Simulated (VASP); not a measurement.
All values below come from PBEsol GGA, VASP's PBE PAW potentials (set 64) (plane waves; VASP 6.6.1).

Gaps are without spin-orbit coupling.

```json
{
  "volume_per_atom": "8.27 Å^3/atom",
  "band gap (over mesh and band path)": "4.54 eV",
  "smallest direct gap (over mesh and band path)": "5.65 eV"
}
```

### Question
Which relaxed crystal gives these values?
A. AlN, Fm-3m (225)
B. BaAlGeH, P3m1 (156)
C. MgS, Fm-3m (225)
D. CeO2, Fm-3m (225)

### Answer
A, AlN, Fm-3m (225)
